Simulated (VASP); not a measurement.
Computed with revPBE GGA, VASP's PBE PAW potentials (set 64) (plane waves; VASP).

A VASP calculation is set up with these files.

### KPOINTS
```
Automatic mesh
0
Gamma
8 8 8
0 0 0
```

File POSCAR:
```
KCl
6.5560870
  0.0000000000   0.5000000092   0.5000000092
  0.5000000092   0.0000000000   0.5000000092
  0.5000000092   0.5000000092   0.0000000000
K Cl
1 1
direct
  0.0000000000   0.0000000000   0.0000000000
  0.5000000000   0.5000000000   0.5000000000
```

**INCAR**
```
! general
SYSTEM = KCl
PREC   = Accurate
ENCUT  = 520
LREAL  = .FALSE.
LASPH  = .TRUE.

! electronic loop
EDIFF  = 1E-7   ! SCF stop (eV)
NELM   = 100   ! most electronic steps
ALGO   = Normal

! smearing
ISMEAR = -5   ! tetrahedra, Bloechl

! functional
GGA    = RE   ! revPBE

! ions
ISIF   = 2   ! forces and stress, cell fixed

! output
LWAVE  = .FALSE.
LCHARG = .TRUE.
LORBIT = 11   ! lm-projected
NEDOS  = 601   ! DOS grid
```

POTCAR, in this order: K_sv Cl (PBE.64 set). Program: vasp_std.

Output

**OUTCAR**
```
 ion  position               nearest neighbor table
   1  0.000  0.000  0.000-
   2  0.500  0.500  0.500-
  LATTYP: Found a face centered cubic cell.
 ALAT       =     6.5560871200
 Subroutine PRICEL returns:
 Original cell was already a primitive cell.
 Subroutine GETGRP returns: Found 48 space group operations
The static configuration has the point symmetry O_h .
The dynamic configuration has the point symmetry O_h .
 Subroutine INISYM returns: Found 48 space group operations
 Subroutine IBZKPT returns following result:
 Found     29 irreducible k-points:

 Following reciprocal coordinates:
            Coordinates               Weight
  0.000000  0.000000  0.000000      1.000000
  0.125000  0.000000  0.000000      8.000000
  0.250000  0.000000  0.000000      8.000000
  0.375000  0.000000  0.000000      8.000000
  0.500000  0.000000  0.000000      4.000000
  0.125000  0.125000  0.000000      6.000000
  0.250000  0.125000  0.000000     24.000000
  0.375000  0.125000  0.000000     24.000000
  0.500000  0.125000  0.000000     24.000000
 -0.375000  0.125000  0.000000     24.000000
 -0.250000  0.125000  0.000000     24.000000
 -0.125000  0.125000  0.000000     12.000000
  0.250000  0.250000  0.000000      6.000000
  0.375000  0.250000  0.000000     24.000000
  0.500000  0.250000  0.000000     24.000000
 -0.375000  0.250000  0.000000     24.000000
 -0.250000  0.250000  0.000000     12.000000
  0.375000  0.375000  0.000000      6.000000
  0.500000  0.375000  0.000000     24.000000
 -0.375000  0.375000  0.000000     12.000000
  0.500000  0.500000  0.000000      3.000000
  0.375000  0.250000  0.125000     24.000000
  0.500000  0.250000  0.125000     48.000000
 -0.375000  0.250000  0.125000     24.000000
  0.500000  0.375000  0.125000     24.000000
 -0.375000  0.375000  0.125000     48.000000
 -0.250000  0.375000  0.125000     24.000000
 -0.375000  0.500000  0.125000     12.000000
 -0.250000  0.500000  0.250000      6.000000
   k-points           NKPTS =     29   k-points in BZ     NKDIM =     29   number of bands    NBANDS=     12
   number of dos      NEDOS =    601   number of ions     NIONS =      2
   total plane-waves  NPLWV =  46656
   dimension x,y,z NGX =    36 NGY =   36 NGZ =   36
   dimension x,y,z NGXF=    72 NGYF=   72 NGZF=   72
   ions per type =               1   1
   PREC   = accura    normal or accurate (medium, high low for compatibility)
   ISTART =      0    job   : 0-new  1-cont  2-samecut
   ICHARG =      2    charge: 1-file 2-atom 10-const
   ISPIN  =      1    spin polarized calculation?
   LNONCOLLINEAR =      F non collinear calculations
   LSORBIT =      F    spin-orbit coupling
   INIWAV =      1    electr: 0-lowe 1-rand  2-diag
   ENCUT  =  520.0 eV  38.22 Ry    6.18 a.u.   8.62  8.62  8.62*2*pi/ulx,y,z
   NELM   =    100;   NELMIN=  2; NELMDL= -5     # of ELM steps
   EDIFF  = 0.1E-06   stopping-criterion for ELM
   LREAL  =      F    real-space projection
   NLSPLINE    = F    spline interpolate recip. space projectors
   LMAXMIX     =    2 max onsite mixed and CHGCAR
   VOSKOWN=      0    Vosko Wilk Nusair interpolation
   EDIFFG = 0.1E-05   stopping-criterion for IOM
   NSW    =      0    number of steps for IOM
   NBLOCK =      1;   KBLOCK =      1    inner block; outer block
   IBRION =     -1    ionic relax: 0-MD 1-quasi-New 2-CG
   NFREE  =      0    steps in history (QN), initial steepest desc. (CG)
   ISIF   =      2    stress and relaxation
   ISYM   =      2    0-nonsym 1-usesym 2-fastsym
   TEIN   =    0.0    initial temperature
   TEBEG  =    0.0;   TEEND  =   0.0 temperature during run
   SMASS  =  -3.00    Nose mass-parameter (am)
...
```

### OSZICAR
```
       N       E                     dE             d eps       ncg     rms          rms(c)
DAV:   1     0.110428255559E+03    0.11043E+03   -0.72831E+03   696   0.119E+03
DAV:   2     0.283686253901E+00   -0.11014E+03   -0.10395E+03   888   0.278E+02
DAV:   3    -0.659133611337E+01   -0.68750E+01   -0.68413E+01   876   0.640E+01
DAV:   4    -0.681669055890E+01   -0.22535E+00   -0.22514E+00  1280   0.107E+01
DAV:   5    -0.681740144932E+01   -0.71089E-03   -0.71087E-03   892   0.664E-01    0.295E+00
DAV:   6    -0.648466818040E+01    0.33273E+00   -0.61733E-01   828   0.412E+00    0.241E+00
DAV:   7    -0.647560728581E+01    0.90609E-02   -0.17339E-01   868   0.249E+00    0.145E+00
DAV:   8    -0.650154557527E+01   -0.25938E-01   -0.33622E-02   880   0.156E+00    0.212E-01
DAV:   9    -0.650397322892E+01   -0.24277E-02   -0.30850E-03   904   0.399E-01    0.128E-01
DAV:  10    -0.650548973274E+01   -0.15165E-02   -0.19347E-03   776   0.359E-01    0.212E-02
DAV:  11    -0.650552393192E+01   -0.34199E-04   -0.64721E-05  1012   0.563E-02    0.106E-02
DAV:  12    -0.650553948361E+01   -0.15552E-04   -0.25802E-05   816   0.407E-02    0.618E-03
DAV:  13    -0.650554006079E+01   -0.57718E-06   -0.20067E-06   912   0.116E-02    0.242E-03
DAV:  14    -0.650554049310E+01   -0.43231E-06   -0.65167E-07   820   0.671E-03    0.243E-04
DAV:  15    -0.650554057361E+01   -0.80517E-07   -0.16164E-08   688   0.115E-03
   1 F= -.65055406E+01 E0= -.65055406E+01  d E =0.000000E+00
```

### OUTCAR
```
------------------------ aborting loop because EDIFF is reached ----------------------------------------
  FORCE on cell =-STRESS in cart. coord.  units (eV):
  Direction    XX          YY          ZZ          XY          YZ          ZX
  --------------------------------------------------------------------------------------
  Total       -0.0106098     -0.0106098     -0.0106098     -0.0000000      0.0000000      0.0000000
  in kB       -0.2412933     -0.2412933     -0.2412933     -0.0000000      0.0000000      0.0000000
  external PRESSURE =      -0.2412933 kB  Pullay stress =       0.0000000 kB
  volume of cell :       70.45
      direct lattice vectors                 reciprocal lattice vectors
     0.000000000  3.278043560  3.278043560    -0.152530005  0.152530005  0.152530005
     3.278043560  0.000000000  3.278043560     0.152530005 -0.152530005  0.152530005
     3.278043560  3.278043560  0.000000000     0.152530005  0.152530005 -0.152530005
  FREE ENERGIE OF THE ION-ELECTRON SYSTEM (eV)
  ---------------------------------------------------
  free  energy   TOTEN  =        -6.5055405736 eV

  energy  without entropy=       -6.5055405736  energy(sigma->0) =       -6.50554057

 total charge

# of ion       s       p       d       tot
------------------------------------------
    1        1.956   5.608   0.018   7.582
    2        1.590   3.578   0.000   5.168
--------------------------------------------------
tot          3.546   9.186   0.018  12.750
```
(Selected blocks of OUTCAR.)

The compound is KCl in the rock salt structure. It was relaxed first, which changed the volume by +13 %.
